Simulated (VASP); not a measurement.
Crystal: Sr2B2C.

```
Sr B C
1.0
     4.67026    0.00000    0.00000
    -2.33513    4.04456    0.00000
     0.00000    0.00000    5.35577
Sr B C
2 2 1
Direct
  0.33333 0.66667 0.72984
  0.66667 0.33333 0.27016
  0.00000 0.00000 0.62179
  0.00000 0.00000 0.37821
  0.00000 0.00000 0.00000
```

The cell was built by a generator and needn't be a form met in nature.

The cell isn't the ideal one: species swapped into the Na2PtC2 type (P-3m1, No. 164).

* Program: VASP 6.6.1
* Task: relaxation of cell and atoms
* Functional: PBE
* Potentials or basis: VASP PAW PBE potentials, release 64 (Sr_sv, B, C)
* Cutoff: 600 eV
* k mesh: 6 × 6 × 4
* Occupations: gaussian, width 0.1 eV
* Spin: no spin polarisation

At the start: pressure -1.4 GPa; volume 20.23 Å³/atom.

**Question.** How do energy, volume and symmetry change on relaxing?

**Answer.** Over 30 steps the energy falls by 962.8 meV/atom and the volume is 18.46 Å³/atom (-8.7 %); space group P-3m1 (No. 164, to 0.05 Å).

The path:
| step | energy change (eV) | largest force (eV/Å) | pressure (GPa) | volume (Å³) |
| --- | --- | --- | --- | --- |
| 1 | 0.0000 | 12.9061 | -1.42 | 101.17 |
| 2 | -1.3934 | 5.4119 | 4.62 | 98.55 |
| 3 | -2.2379 | 0.7412 | -10.31 | 99.89 |
| 4 | -1.0515 | 19.2312 | 28.63 | 81.64 |
| 5 | -3.4938 | 0.7943 | -8.01 | 95.29 |
| 6 | -4.0193 | 1.7695 | -4.57 | 92.50 |
| 7 | -4.2286 | 4.0632 | 1.80 | 89.09 |
| 8 | -4.2344 | 3.4439 | 0.14 | 89.83 |
| 9 | -4.4142 | 5.2857 | 2.26 | 89.50 |
| 10 | -4.6862 | 0.6242 | 0.27 | 89.66 |
| 11 | -4.6865 | 0.6209 | 0.30 | 89.66 |
| 12 | -4.7414 | 0.5304 | 1.79 | 89.97 |
| 13 | -4.7462 | 0.4774 | 2.47 | 90.09 |
| 14 | -4.7767 | 0.3502 | 1.57 | 91.61 |
| 15 | -4.7933 | 0.1456 | 0.15 | 94.11 |
| 16 | -4.7935 | 0.1671 | 0.30 | 93.84 |
| 17 | -4.8027 | 0.1636 | -0.56 | 93.99 |
| 18 | -4.8029 | 0.1631 | -0.68 | 94.01 |
| 19 | -4.8060 | 0.1532 | -0.46 | 93.53 |
| 20 | -4.8072 | 0.3171 | -0.23 | 93.02 |
| 21 | -4.8092 | 0.2294 | -0.09 | 92.69 |
| 22 | -4.8114 | 0.0916 | 0.35 | 91.71 |
| 23 | -4.8114 | 0.0947 | 0.31 | 91.79 |
| 24 | -4.8119 | 0.0847 | 0.24 | 91.87 |
| 25 | -4.8129 | 0.0614 | 0.03 | 92.09 |
| 26 | -4.8127 | 0.1338 | -0.42 | 92.55 |
| 27 | -4.8132 | 0.0944 | -0.18 | 92.30 |
| 28 | -4.8136 | 0.0299 | -0.13 | 92.32 |
| 29 | -4.8138 | 0.0596 | -0.06 | 92.34 |
| 30 | -4.8138 | 0.0217 | -0.02 | 92.32 |

Final structure:
```yaml
crystal:
  lattice:
    - [4.87484, 0.00000, 0.00000]
    - [-2.43742, 4.22174, 0.00000]
    - [0.00000, 0.00000, 4.48570]
  atoms:
    - { symbol: Sr, position: [0.33333, 0.66667, 0.77295] }
    - { symbol: Sr, position: [0.66667, 0.33333, 0.22705] }
    - { symbol: B, position: [0.00000, 0.00000, 0.67584] }
    - { symbol: B, position: [0.00000, 0.00000, 0.32416] }
    - { symbol: C, position: [0.00000, 0.00000, 0.00000] }
```

Timing: the PBE cell relaxation behind this (5 atoms in its input) took 12 min of wall time on one MPI rank of AMD EPYC 9R45 (Zen 5). Launch command: `mpirun -np 1 vasp_std > vasp.out`. The host was shared with other jobs.
